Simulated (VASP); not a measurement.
MnAs (NiAs type) is relaxed at rising pressure, each step from the one before. Symmetry mostly holds the structure type, and other phases were not tried. The mesh follows the cell, and a change of mesh leaves a small step in the series.

Here is the system:

```cif
data_As2Mn2
_chemical_formula_sum 'Mn2 As2'
_space_group_name_H-M_alt 'P 1'
_space_group_IT_number 1
_cell_length_a 3.64627
_cell_length_b 3.64627
_cell_length_c 5.49657
_cell_angle_alpha 90.000
_cell_angle_beta 90.000
_cell_angle_gamma 120.000
loop_
_space_group_symop_operation_xyz
  'x, y, z'
loop_
_atom_site_label
_atom_site_type_symbol
_atom_site_fract_x
_atom_site_fract_y
_atom_site_fract_z
_atom_site_occupancy
Mn1 Mn 0.00000 0.00000 0.50000 1
Mn2 Mn 0.00000 0.00000 0.00000 1
As1 As 0.33333 0.66667 0.25000 1
As2 As 0.66667 0.33333 0.75000 1
```
Starting moments (μB, in the order of the record's atoms Mn Mn As As): 2.9 2.9 -0.1 -0.1.

Method: PBE GGA, VASP's PBE PAW potentials (set 64) (plane waves; VASP). Numerical set-up: 500 eV cut-off, 10×10×6 Γ-centred mesh, first-order Methfessel-Paxton smearing of 0.10 eV, potentials Mn_pv As.

```
P (GPa)  V (Å³/atom)  H − H(0) (eV/atom)  space group  gap on the mesh (eV)   k-mesh
-------  -----------  ------------------  -----------  --------------------  -------
0              15.82               0.000     P6_3/mmc                  0.00  10×10×6
5              15.07               0.482     P6_3/mmc                  0.00  10×10×6
10             14.41               0.942     P6_3/mmc                  0.00  10×10×6
20             13.40               1.807     P6_3/mmc                  0.00  10×10×6
30             12.46               2.614     P6_3/mmc                  0.00  11×11×6
45             11.78               3.748     P6_3/mmc                  0.00  11×11×6
```

Pressures at which the relaxation failed are left out.

The compound is MnAs in the NiAs type structure. The spin order is the ferromagnetic one that the start imposed; others were not tried in this run. The size of the moments isn't held: each Mn carries 2.0 μB at 20 GPa but only 1.3 μB at 30 GPa, so the volumes don't belong to one fixed spin state.
